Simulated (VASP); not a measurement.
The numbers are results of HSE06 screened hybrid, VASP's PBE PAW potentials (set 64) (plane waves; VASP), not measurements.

Input for VASP

File POSCAR:
```
NaZn35O36
1
    4.9323206973    -8.5430314063     0.0000000000
    4.9323206973     8.5430314063     0.0000000000
    0.0000000000     0.0000000000    10.5847754337
Zn O Na
35 36 1
Direct
  0.2222328448   0.1112113142   0.2509512810
  0.1104809264   0.2209938554   0.0002897021
  0.2224057669   0.1113880540   0.7502797189
  0.1098016219   0.2223668532   0.4999708804
  0.2204831980   0.4435689267   0.2493088042
  0.1104160190   0.5561125698   0.0002678155
  0.2222771892   0.4445340825   0.7524420736
  0.1098256525   0.5541232724   0.4999525552
  0.2223390486   0.7776501556   0.2509582110
  0.1111458093   0.8888902247   0.0012806109
  0.2224993369   0.7777226677   0.7503093379
  0.1111369653   0.8887746468   0.5010656563
  0.5553592482   0.1109896615   0.2510447667
  0.4439433534   0.2210967633   0.0004222509
  0.5561188424   0.1114176739   0.7503811705
  0.4457015624   0.2225413640   0.5000608694
  0.5561054814   0.4436192206   0.2495466702
  0.4445297862   0.5556837228   0.9981038119
  0.5555384481   0.4445432539   0.7523463013
  0.5562688195   0.7790206144   0.2496650491
  0.4439855504   0.8895266233   0.0006125850
  0.5556619434   0.7777886565   0.7524009575
  0.4458831380   0.8897660594   0.5001294108
  0.8889444237   0.1109580960   0.2510820995
  0.7777799777   0.2222555931   0.0011040182
  0.8887765928   0.1114798306   0.7502838969
  0.7777080216   0.2221453473   0.4987849116
  0.8889639017   0.4446975488   0.2510348658
  0.7788933437   0.5560390241   0.0004773613
  0.8886777334   0.4439942895   0.7501954888
  0.7768315370   0.5541212845   0.5000524256
  0.8887591507   0.7777020030   0.2509788506
  0.7789940863   0.8895705237   0.0005348609
  0.8887402391   0.7776196588   0.7504807095
  0.7770839938   0.8894171574   0.5002172763
  0.2220250950   0.1109289166   0.4412948915
  0.1101963775   0.2199688188   0.1889744755
  0.2218987497   0.1103349040   0.9396608023
  0.1109526744   0.2220986739   0.6903976185
  0.1992502049   0.4329488697   0.4329999807
  0.1102156027   0.5568670937   0.1889261593
  0.2197415701   0.4431833420   0.9433649835
  0.1108980799   0.5556031308   0.6904172517
  0.2222312775   0.7777772931   0.4413105418
  0.1111134167   0.8888491106   0.1909557118
  0.2219730728   0.7781988308   0.9397049221
  0.1111463628   0.8888880513   0.6905263799
  0.5554550794   0.1110367110   0.4401884747
  0.4430278814   0.2200694777   0.1891163119
  0.5561848217   0.1114195620   0.9396654964
  0.4445493346   0.2220502401   0.6905048204
  0.5660561335   0.4332768422   0.4333302957
  0.4441799372   0.5554015061   0.1901608379
  0.5567516582   0.4432405765   0.9433382162
  0.4444465597   0.5556315122   0.7118141677
  0.5664658684   0.7995012797   0.4334389139
  0.4432043156   0.8895936995   0.1892214491
  0.5568949715   0.7803077752   0.9433598444
  0.4446501431   0.8892337439   0.6905445333
  0.8884768532   0.1106866001   0.4402089962
  0.7777871133   0.2222621630   0.1905551754
  0.8885583671   0.1114130295   0.9395707539
  0.7778038993   0.2222369112   0.6893103011
  0.8884648043   0.4443797884   0.4401516139
  0.7797173240   0.5568850019   0.1891478953
  0.8885125701   0.4438041322   0.9395207816
  0.7779536400   0.5555958325   0.6904950827
  0.8889881383   0.7777587247   0.4413364146
  0.7798194429   0.8896134616   0.1891761828
  0.8896424398   0.7781299487   0.9397971228
  0.7780722395   0.8891523336   0.6905912357
  0.4433724262   0.5549455178   0.5005561084
```

**INCAR**
```
SYSTEM = NaZn35O36
PREC = Normal; ENCUT = 400; LREAL = Auto
LASPH = .TRUE.; ISYM = 0; NELECT = 642.0
EDIFF = 1E-5; NELM = 50; NELMIN = 4
ALGO = Normal; LMAXMIX = 4
ISMEAR = 0; SIGMA = 0.05
GGA = PE; LHFCALC = .TRUE.; AEXX = 0.25
HFSCREEN = 0.2; PRECFOCK = Fast
ISIF = 0
LWAVE = .FALSE.; LCHARG = .FALSE.
```

File KPOINTS:
```
Automatic
0
G
  1 1 1
0 0 0
```

POTCAR, in this order: Zn O Na_pv (PBE.64 set). Program: vasp_gam. Read from the step before: WAVECAR.

Output

### OSZICAR
```
       N       E                     dE             d eps       ncg     rms          rms(c)
DAV:   1    -0.406784277927E+03   -0.40678E+03   -0.23010E+01   936   0.423E+01    0.102E+01
DAV:   2    -0.406564840754E+03    0.21944E+00   -0.11292E+01   954   0.146E+01    0.329E+00
DAV:   3    -0.406621141652E+03   -0.56301E-01   -0.98097E-01  1035   0.423E+00    0.204E+00
DAV:   4    -0.406686231568E+03   -0.65090E-01   -0.15718E-01   900   0.130E+00    0.160E+00
DAV:   5    -0.406707360588E+03   -0.21129E-01   -0.22713E-02  1116   0.720E-01    0.104E+00
DAV:   6    -0.406700605254E+03    0.67553E-02   -0.15695E-02  1008   0.671E-01    0.615E-01
DAV:   7    -0.406700008343E+03    0.59691E-03   -0.14354E-02   909   0.436E-01    0.374E-01
DAV:   8    -0.406699069914E+03    0.93843E-03   -0.33270E-03  1008   0.305E-01    0.207E-01
DAV:   9    -0.406699180597E+03   -0.11068E-03   -0.30748E-03   900   0.161E-01    0.139E-01
DAV:  10    -0.406699056737E+03    0.12386E-03   -0.80757E-04   999   0.164E-01    0.771E-02
DAV:  11    -0.406699103572E+03   -0.46835E-04   -0.74633E-04   936   0.960E-02    0.587E-02
DAV:  12    -0.406699072709E+03    0.30863E-04   -0.18224E-04   981   0.992E-02    0.324E-02
DAV:  13    -0.406699087536E+03   -0.14828E-04   -0.22651E-04   936   0.557E-02    0.304E-02
DAV:  14    -0.406699080988E+03    0.65479E-05   -0.58468E-05   792   0.638E-02
   1 F= -.40669908E+03 E0= -.40669908E+03  d E =-.848393E-05
```

OUTCAR:
```
------------------------ aborting loop because EDIFF is reached ----------------------------------------
  volume of cell :      892.02
      direct lattice vectors                 reciprocal lattice vectors
     4.932320697 -8.543031406  0.000000000     0.101372159 -0.058527234  0.000000000
     4.932320697  8.543031406  0.000000000     0.101372159  0.058527234  0.000000000
     0.000000000  0.000000000 10.584775434     0.000000000  0.000000000  0.094475316
  FREE ENERGIE OF THE ION-ELECTRON SYSTEM (eV)
  ---------------------------------------------------
  free  energy   TOTEN  =      -406.6990809885 eV

  energy  without entropy=     -406.6990725046  energy(sigma->0) =     -406.69907675

  exchange ACFDT corr.  =         0.00000000  see jH, gK, PRB 81, 115126
```
(Selected blocks of OUTCAR.)

The cell is charged, with a uniform compensating background. The supercell is sampled at Γ alone, which is coarse: total energies, pressure and levels can be off, energies of defects by several tenths of an eV.

The cell is a supercell with a defect, built from ZnO (wurtzite): Na_Zn, charge +1. The cell's shape comes from a PBE relaxation. The run is not spin-polarised, so no state with unpaired spins was tried.
